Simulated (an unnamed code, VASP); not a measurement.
# Ti13Al3: VASP beside the unnamed code, part 2 of 2

One calculation is typed for both programs; each brings its own data sets. How far apart do they land? The cell is taken from a series of runs on this material, whose earlier steps may have relaxed, scaled, displaced or heated it; both programs get it as it stands.

VASP 6.6.1 and the unnamed code.

So far: Starting point; VASP: relaxation of cell and atoms, PBE.

### Step 3. The unnamed code: relaxation of cell and atoms, PBE

Level of this step: the unnamed code beside VASP: Kohn-Sham DFT, plane waves, PBE (unnamed code).

The unnamed code runs on its default PAW (the set named soft_2) files.

The same cell, functional, mesh and smearing now go to the unnamed code, which takes its cutoff from its data sets.

input.yaml reads:

```yaml
crystal:
  lattice:
    - [-4.3951997908, 2.5375697823, 4.6343943372]
    - [-4.3951997908, 2.5375697823, -4.6343943372]
    - [-2.9301331938, -5.0751395647, 4.6343943372]
  atoms:
    - { symbol: Al, position: [0.875, 0.625, 0.75] }
    - { symbol: Ti, position: [0.375, 0.125, 0.75] }
    - { symbol: Ti, position: [0.25, 0.75, 0.5] }
    - { symbol: Ti, position: [0.75, 0.25, 0.5] }
    - { symbol: Ti, position: [0.625, 0.875, 0.25] }
    - { symbol: Ti, position: [0.125, 0.375, 0.25] }
    - { symbol: Ti, position: [0.5, 0.5, 0.0] }
    - { symbol: Ti, position: [0.0, 0.0, 0.0] }
    - { symbol: Ti, position: [0.3333333333, 0.3333333333, 0.5] }
    - { symbol: Ti, position: [0.8333333333, 0.8333333333, 0.5] }
    - { symbol: Ti, position: [0.7083333333, 0.4583333333, 0.25] }
    - { symbol: Ti, position: [0.2083333333, 0.9583333333, 0.25] }
    - { symbol: Al, position: [0.0833333333, 0.5833333333, 0.0] }
    - { symbol: Al, position: [0.5833333333, 0.0833333333, 0.0] }
    - { symbol: Ti, position: [0.9583333333, 0.2083333333, 0.75] }
    - { symbol: Ti, position: [0.4583333333, 0.7083333333, 0.75] }
kpoints:
  mp_grid: { grid: [4, 4, 4] }
scf:
  occupations: { method: fermi_dirac, width: 0.08 }
  n_extra_bands: 16
hamiltonian:
  xc: pbe
  pseudopotentials: { kind: paw }
output:
  forces: true
relax:
  f_tol: 0.04
  max_steps: 35
  cell: {}
```

On the command line:

```console
dft run input.yaml --threads 4 --pin off --max-ram 14336MiB --backend cpu --events-out ev --progress --plain --runs-dir out
```

Numbers of over 12 decimals in the logs are rounded to 6 here.

What it wrote:

```text
scf.n_extra_bands = 16 over 83 filled bands (N_el = 165.0): the run solves 99 bands
Engine: dft, aarch64-unknown-linux-gnu
Pseudopotentials: kind: paw
Pseudopotential: Al, paw, valence charge 3, recommended cutoff 420 eV (normal), Al.paw
Pseudopotential: Ti, paw, valence charge 12, recommended cutoff 420 eV (normal), Ti.paw
Functional definition: PBE
  parameter kappa = 0.804
  parameter beta = 0.066725
  exchange = pbe_x(kappa = kappa, mu = beta*pi^2/3)
  correlation = pbe_c(beta = beta)
Crystal: 16 atoms, lattice volume = 275.669 Å³
Basis set: ecut = 420 eV, 5401 PW (Γ), exchange–correlation on 96×96×100 points (8 copies of the dense FFT grid, shifted against one another)
Bands: 99, of which v1, the nominal top of the filled ones, is band 83 counted from 1 (82 counted from 0)
Symmetry: 2 space group operations
Space group: Cm (ITA 8), of the structure as read, at distance tolerance 6.5e-5 Å
k-points: 24 of 64 (time reversal used)
Non-local potential: Al, projectors of the file, l = 0: 2, l = 1: 2, l = 2: 1
Non-local potential: Ti, projectors of the file, l = 0: 3, l = 1: 2, l = 2: 3, l = 3: 1
PAW form: soft (Blöchl's): semilocal exchange-correlation on the pseudo side does not see the compensation charge
PAW one-centre angular grid: Al, 110 points (default); XC on 64 Gauss nodes
PAW one-centre angular grid: Ti, 590 points (default); XC on 64 Gauss nodes
Initial density: superposition of atomic densities (neutral atoms: chi_scale 0, normalization atom), corrected by the library's trained network
Initial wavefunctions: pseudopotential atomic-orbital guess
Functional: x = pbe(κ = 0.804, μ = 0.219515), c = pbe(β = 0.066725)
SCF iter   1: F=—  HF=-34110.435101 eV  |F-HF|=—  |Δ(HF+E_count)|=         —  Δρ=6.03e-3  dr2=1.58e-1  ethr=1.77e-3  ⟨swp⟩=7.5  Hψ=9834  notcnv=0
preconditioner: auto → Kerker (q_TF=auto, 2.505 Å⁻¹)  [metal: Δε(μ)=0.004 eV  Ē_g=2.694 eV  σ=0.080 eV  W_gap=0.01  n_scr=66 (ndim 8)  ℏωp=17.5 eV  f_vac=0.000  D(μ)=15.47/eV (n_scr^D=144)]
SCF iter   2: F=—  HF=-34110.427651 eV  |F-HF|=—  |Δ(HF+E_count)|=   7.45e-3  Δρ=3.12e-3  dr2=3.41e-2  ethr=9.55e-5  ⟨swp⟩=1.1  Hψ=2751  notcnv=0
SCF iter   3: F=—  HF=-34110.424826 eV  |F-HF|=—  |Δ(HF+E_count)|=   2.83e-3  Δρ=6.79e-4  dr2=1.50e-3  ethr=2.07e-5  ⟨swp⟩=2.0  Hψ=2873  notcnv=0
SCF iter   4: F=—  HF=-34110.424592 eV  |F-HF|=—  |Δ(HF+E_count)|=   2.34e-4  Δρ=1.55e-4  dr2=7.07e-5  ethr=9.09e-7  ⟨swp⟩=2.0  Hψ=3144  notcnv=0
SCF iter   5: F=—  HF=-34110.424450 eV  |F-HF|=—  |Δ(HF+E_count)|=   1.42e-4  Δρ=4.48e-5  dr2=5.55e-6  ethr=4.28e-8  ⟨swp⟩=2.4  Hψ=4195  notcnv=0
SCF iter   6: F=—  HF=-34110.424449 eV  |F-HF|=—  |Δ(HF+E_count)|=   8.67e-7  Δρ=1.17e-5  dr2=3.78e-7  ethr=3.36e-9  ⟨swp⟩=2.0  Hψ=3121  notcnv=0
SCF iter   7: F=-34110.424449 eV  HF=-34110.424449 eV  |F-HF|=3.51e-8  |Δ(HF+E_count)|=   7.61e-8  Δρ=3.34e-6  dr2=4.67e-8  ethr=6.06e-11  ⟨swp⟩=4.0  Hψ=7300  notcnv=0
SCF 1 converged in 7 iterations: F = -34110.424449 eV  dr2 = 4.67e-8
  greatest PAW one-centre occupation: 0.999 electrons in one spin orbital (limit 2), on the Ti atom at site 3 (counted from 0), in its partial waves of l = 0
relax step   1: F+E_penalty+E_count = -34110.42444909 eV  Δ(F+E_penalty+E_count) = +0.000e0 eV  max|allowed force component| = 6.678e-1 eV/Å  Δτ_max = 0.0000 Å  P = -1.255 GPa  Ω = 275.669 Å³  (7 SCF iters, dr2 threshold 1.00e-7 eV, accepted)
[...]
relax step   5: F+E_penalty+E_count = -34110.63889981 eV  Δ(F+E_penalty+E_count) = -8.663e-3 eV  max|allowed force component| = 2.636e-2 eV/Å  Δτ_max = 0.0247 Å  P = -0.044 GPa  Ω = 272.307 Å³  energy of the carried Pulay correction = +5.130e-4 eV  (9 SCF iters, accepted)
[...]
relax step   6: F+E_penalty+E_count = -34110.63974673 eV  Δ(F+E_penalty+E_count) = -8.469e-4 eV  max|allowed force component| = 1.593e-2 eV/Å  Δτ_max = 0.0113 Å  P = +0.010 GPa  Ω = 272.178 Å³  energy of the carried Pulay correction = +5.328e-4 eV  (6 SCF iters, dr2 threshold 3.79e-8 eV, accepted)
[...]
relax step   7: F+E_penalty+E_count = -34110.63924360 eV  Δ(F+E_penalty+E_count) = +5.031e-4 eV  max|allowed force component| = 1.590e-2 eV/Å  Δτ_max = 0.0000 Å  P = +0.010 GPa  Ω = 272.178 Å³  stress off target by 3.88e-2 GPa  SCF on the basis re-selected at this cell (its energy is not comparable with the rows above)  (9 SCF iters)
basis re-selected at this cell: Δ(F+E_penalty+E_count) = +5.031e-4 eV, ΔP = +0.000 GPa vs the last step (what re-selecting the basis moved, of the pressure what is left beyond the Pulay correction that the steps carried, after the strain that the cell walked since its last selection, with what the two solves' SCF thresholds leave and, on support functions, any second-order correction that the steps lacked; it is no m [...]
SCF converged after 9 iterations
Free energy (F): -34110.639244 eV
Harris-Foulkes:  -34110.639244 eV  (|F-HF|=0.00e0)
Internal energy: -34110.310705 eV  (E = F + TS)
E sigma→0 (E₀):  -34110.474974 eV
Entropy (-TS):   -0.328538 eV (-20.534 meV/atom)
Fermi energy:    12.388847 eV
--- Per-component energies (eV) ---
  E_band       = -2115.411571
  E_kinetic    = 3611.562444
  E_local      = -12129.204194  (includes V_loc(G=0)·N_el)
  E_nonlocal   = 137.268125
  E_hartree    = 5086.103869
  E_xc         = -1387.435982
  E_vxc        = -1673.595310  (∫ρ·V_xc dr)
  E_paw        = -15021.834891  (= ΣΔE_a)
  E_vpaw       = -2233.651899  (= ΣTr[D̂ρ^β])
  E_aug_tail   = 0.001525  (compensation charges beyond the density's cutoff)
  E_ewald      = -14406.771601
  E_smearing   = -0.328538  (= −TS)
  E_closure    = -0.000000  (closes the sum)
  Σ components = -34110.639244   (vs F -34110.639244, Δ=0.00e0)
--- Forces (eV/Å), atoms counted from 1 ---
  atom   1  Al    -0.01589664     0.00281524     0.00000000
  atom   2  Ti    -0.00016969     0.00372231     0.00000000
  atom   3  Ti     0.00049655     0.00342021     0.00000000
  atom   4  Ti     0.00621190    -0.00357840     0.00000000
  atom   5  Ti     0.00470766    -0.00015899     0.00000000
  atom   6  Ti     0.00674261     0.01090321     0.00000000
  atom   7  Ti    -0.00445830     0.00682608     0.00000000
  atom   8  Ti     0.00071643    -0.00497316     0.00000000
  atom   9  Ti    -0.00494430    -0.00688884     0.00109804
  atom  10  Ti    -0.00494430    -0.00688884    -0.00109804
  atom  11  Ti    -0.00143339    -0.00113865     0.00681184
  atom  12  Ti    -0.00143339    -0.00113865    -0.00681184
  atom  13  Al     0.00444588    -0.00047218    -0.00001618
  atom  14  Al     0.00444588    -0.00047218     0.00001618
  atom  15  Ti     0.00275666    -0.00098859    -0.00177417
  atom  16  Ti     0.00275666    -0.00098859     0.00177417
  max |Σ_I F_I| component: 1.96e-7 eV/Å
--- Stress (GPa, compression-positive) ---
       -0.014983       0.020582       0.000000
        0.020582       0.030950       0.000000
        0.000000       0.000000       0.013659
  P = ⅓ Tr σ = 0.0099 GPa (0.099 kbar)
--- Relaxed structure (6 steps of the walk, 5 accepted, 1 SCFs on fresh bases) ---
  F+E_penalty+E_count = -34110.63924360 eV   max|allowed force component| = 1.590e-2 eV/Å   (the final SCF, on the basis selected at the relaxed cell)
  cell:  # Å, volume = 272.1781 Å³
    - [-4.350306, 2.563535, 4.635740]
    - [-4.350306, 2.563535, -4.635740]
    - [-2.862317, -5.061448, 4.635740]
  atoms:
    - { symbol: Al, position: [0.876859, 0.624155, 0.747296] }
    - { symbol: Ti, position: [0.376084, 0.127830, 0.751746] }
    - { symbol: Ti, position: [0.259312, 0.762059, 0.502747] }
    - { symbol: Ti, position: [0.758944, 0.256870, 0.497926] }
    - { symbol: Ti, position: [0.628700, 0.866245, 0.237544] }
    - { symbol: Ti, position: [0.128274, 0.372525, 0.244250] }
    - { symbol: Ti, position: [0.490695, 0.493889, 0.00319465] }
    - { symbol: Ti, position: [0.00118114, -0.017406, -0.018587] }
    - { symbol: Ti, position: [0.334816, 0.340100, 0.505347] }
    - { symbol: Ti, position: [0.834753, 0.840163, 0.505347] }
    - { symbol: Ti, position: [0.704879, 0.449481, 0.248887] }
    - { symbol: Ti, position: [0.200594, 0.953766, 0.248887] }
    - { symbol: Al, position: [0.080568, 0.582086, 0.0016018] }
    - { symbol: Al, position: [0.580485, 0.082170, 0.0016018] }
    - { symbol: Ti, position: [0.952713, 0.218916, 0.761106] }
    - { symbol: Ti, position: [0.457810, 0.713819, 0.761106] }
```

Elapsed: 1.9 min, on 4 threads of Arm Neoverse V1, shared host; peak memory 1.1 GiB.

The column dr2 measures how far the density is from self-consistency, as an energy; F and HF (Harris–Foulkes) agree once it is small.

### Step 4. Differences

Known differences besides the potentials themselves: VASP's second relaxation, with the basis of the relaxed cell, did not converge, so the first is compared; the cutoff is 420 eV in the unnamed code and 500 eV in VASP; the unnamed code adds a Pulay correction to the stress that steers its cell, VASP none. Total energies have different zeros and are not compared.

Both answers:

```
                                         quantity  unnamed   VASP  difference
                                      volume (Å³)  272.18  271.61     +0.21 %
edge a after relaxation, in the typed setting (Å)   6.855   6.849     +0.09 %
edge c after relaxation, in the typed setting (Å)   7.436   7.433     +0.05 %
```

### Step 5. What came out

```yaml
difference_in_volume_relaxation_of_cell_and_atoms_pbe: 0.21 %
```

In words: The difference in volume is 0.21 % (relaxation of cell and atoms, PBE), within the 1.2 % picked in this series as the mark of a large difference, as far as the stopping tolerances let one tell. VASP runs on this material, other cells and data sets included, that failed, so that no pair exists: relaxation of cell and atoms, PBE (timeout). Such differences can come from data sets, numerical settings and the points named under the comparisons, not from the functional's error against experiment.

[Lines on the potential files, build, host, timing and source positions are cut from VASP's logs without a mark.]

[Logs are printed without paths, hosts, clocks, repeated set-up lines and the standing remarks that a program may print on its own settings, such as how far it seeks lower states.]

[Hosts, paths, dates, database ids (printed as entryN), source tags and the programs' standing remarks are cut or masked in the printed files.]

[VASP runs that did not converge can be left out without a line of their own.]
